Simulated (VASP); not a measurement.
OSZICAR of a VASP run on HfS2 (space group P-3m1):

File OSZICAR:
```
       N       E                     dE             d eps       ncg     rms          rms(c)
DAV:   1    -0.225778671653E+04   -0.22578E+04   -0.94996E+03   984   0.945E+02
DAV:   2    -0.234774652443E+04   -0.89960E+02   -0.87480E+02  1079   0.212E+02
DAV:   3    -0.235205962286E+04   -0.43131E+01   -0.43046E+01  1169   0.449E+01
DAV:   4    -0.235211350926E+04   -0.53886E-01   -0.53870E-01  1160   0.583E+00
DAV:   5    -0.294595418186E+02    0.23227E+04   -0.71203E+00   980   0.220E+01    0.492E+01
DAV:   6    -0.270331686641E+02    0.24264E+01   -0.52438E+00   889   0.129E+01    0.334E+01
DAV:   7    -0.270268126801E+02    0.63560E-02   -0.19843E+00  1008   0.757E+00    0.277E+01
DAV:   8    -0.270303719879E+02   -0.35593E-02   -0.12591E-01  1127   0.224E+00    0.175E+01
DAV:   9    -0.270157391868E+02    0.14633E-01   -0.50625E-02  1148   0.120E+00    0.101E+01
DAV:  10    -0.270151812797E+02    0.55791E-03   -0.10400E-02  1148   0.571E-01    0.568E+00
DAV:  11    -0.270143279673E+02    0.85331E-03   -0.65835E-04  1106   0.213E-01    0.337E+00
DAV:  12    -0.270140732611E+02    0.25471E-03   -0.56262E-04  1148   0.164E-01    0.207E+00
DAV:  13    -0.270140330026E+02    0.40259E-04   -0.11089E-04  1099   0.770E-02    0.126E+00
DAV:  14    -0.270140208104E+02    0.12192E-04   -0.26987E-05  1120   0.397E-02    0.744E-01
DAV:  15    -0.270140229685E+02   -0.21581E-05   -0.14036E-05  1092   0.271E-02    0.435E-01
DAV:  16    -0.270140267030E+02   -0.37345E-05   -0.41444E-06  1120   0.158E-02    0.256E-01
DAV:  17    -0.270140294048E+02   -0.27018E-05   -0.12970E-06   868   0.940E-03    0.153E-01
DAV:  18    -0.270140310090E+02   -0.16042E-05   -0.68409E-07   805   0.720E-03    0.913E-02
DAV:  19    -0.270140319062E+02   -0.89716E-06   -0.27913E-07   791   0.446E-03
   1 F= -.27014032E+02 E0= -.27014032E+02  d E =-.803713E-43
```

Q: Which electronic solver shows in the log?

A: It is blocked Davidson (ALGO = Normal, or the opening steps of other solvers). The INCAR had ALGO = Normal.

Q: Can the final energy be trusted as converged?

A: The run converged. It stopped with EDIFF = 1E-6, NELM = 100 (HSE06 screened hybrid, plane waves, VASP's PBE PAW potentials (set 64)).

The structure comes from a computed database's HfS2 entry; how it stands against other phases isn't given here. The cell was not relaxed at this level. The run is one of a series of settings (ENCUT = 345 against the base run), some of them coarse on purpose.
